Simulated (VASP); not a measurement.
Computed with PBE GGA, VASP's PBE PAW potentials (set 64) (plane waves; VASP 6.6.1).

VASP input:

### KPOINTS
```
k-points along high-symmetry lines
15
Line-mode
Reciprocal
  0.000000   0.000000   0.000000 ! GAMMA
  0.500000   0.000000   0.500000 ! X

  0.500000   0.000000   0.500000 ! X
  0.625000   0.250000   0.625000 ! U

  0.375000   0.375000   0.750000 ! K
  0.000000   0.000000   0.000000 ! GAMMA

  0.000000   0.000000   0.000000 ! GAMMA
  0.500000   0.500000   0.500000 ! L

  0.500000   0.500000   0.500000 ! L
  0.500000   0.250000   0.750000 ! W

  0.500000   0.250000   0.750000 ! W
  0.500000   0.000000   0.500000 ! X
```

**INCAR**
```
SYSTEM=Mg2Sn
PREC=Accurate; ENCUT=400; LREAL=F
LASPH=T; ICHARG=11
EDIFF=1E-7; NELM=100; ALGO=Normal
LMAXMIX=4
ISMEAR=0; SIGMA=0.05
GGA=PE
LWAVE=F; LCHARG=F; LORBIT=11
```

POSCAR:
```
Mg2Sn
1.0
  0.0000000000   3.4053753759   3.4053753759
  3.4053753759   0.0000000000   3.4053753759
  3.4053753759   3.4053753759   0.0000000000
Mg Sn
2 1
Cart
  1.7026876879   1.7026876879   1.7026876879
  5.1080630638   5.1080630638   5.1080630638
  0.0000000000   3.4053753759   3.4053753759
```

POTCAR, in this order: Mg Sn_d (PBE.64 set). Program: vasp_std. Read from the step before: CHGCAR.

Output of the run:

**OSZICAR**
```
       N       E                     dE             d eps       ncg     rms          rms(c)
DAV:   1     0.816628902137E+02    0.81663E+02   -0.73793E+03  2345   0.119E+03
DAV:   2    -0.361988227515E+00   -0.82025E+02   -0.80005E+02  2410   0.277E+02
DAV:   3    -0.603990261085E+01   -0.56779E+01   -0.55286E+01  2991   0.766E+01
DAV:   4    -0.617849789111E+01   -0.13860E+00   -0.13782E+00  2975   0.128E+01
DAV:   5    -0.618302339818E+01   -0.45255E-02   -0.45247E-02  3261   0.197E+00
DAV:   6    -0.618319605969E+01   -0.17266E-03   -0.17266E-03  3209   0.310E-01
DAV:   7    -0.618319769722E+01   -0.16375E-05   -0.16373E-05  3301   0.320E-02
DAV:   8    -0.618319772443E+01   -0.27205E-07   -0.27088E-07  2732   0.417E-03
   1 F= -.61831977E+01 E0= -.61805943E+01  d E =-.520693E-02
```

File OUTCAR:
```
 val. band max:        4.0907318932   @ k =   0.5357   0.0714   0.5357

 cond. band min:       4.1133170964   @ k =   0.0536   0.0536   0.1071



 k-point     1 :       0.0000    0.0000    0.0000
  band No.  band energies     occupation
      1     -16.8249      2.00000
      2     -16.8249      2.00000
      3     -16.8249      2.00000
      4     -16.7884      2.00000
      5     -16.7884      2.00000
      6      -4.8783      2.00000
      7       4.1322      0.34262
      8       4.1322      0.34261
      9       4.1322      0.34261
     10       5.4239      0.00000
     11       6.2390      0.00000
     12       6.2390      0.00000
     13       6.2390      0.00000

 k-point     2 :       0.0357    0.0000    0.0357
  band No.  band energies     occupation
      1     -16.8249      2.00000
      2     -16.8248      2.00000
      3     -16.8248      2.00000
      4     -16.7884      2.00000
      5     -16.7884      2.00000
      6      -4.8647      2.00000
      7       3.9681      1.99978
      8       4.0677      1.61835
      9       4.0677      1.61835
     10       5.5963      0.00000
     11       6.1532      0.00000
     12       6.3245      0.00000
     13       6.3245      0.00000

 k-point     3 :       0.0714    0.0000    0.0714
  band No.  band energies     occupation
      1     -16.8250      2.00000
      2     -16.8245      2.00000
      3     -16.8245      2.00000
      4     -16.7885      2.00000
      5     -16.7883      2.00000
      6      -4.8240      2.00000
      7       3.6140      2.00000
      8       3.9007      2.00000
      9       3.9007      2.00000
     10       5.9434      0.00000
     11       5.9680      0.00000
     12       6.5541      0.00000
     13       6.5541      0.00000

 k-point     4 :       0.1071    0.0000    0.1071
  band No.  band energies     occupation
      1     -16.8252      2.00000
      2     -16.8242      2.00000
      3     -16.8241      2.00000
      4     -16.7886      2.00000
...
```

The density is held fixed in this step, so its total energy and stress have no physical meaning. Unless said otherwise, spin-orbit coupling is left out, though it shifts the bands of the heavy elements here.

The compound is Mg2Sn in the antifluorite structure. It was relaxed first.
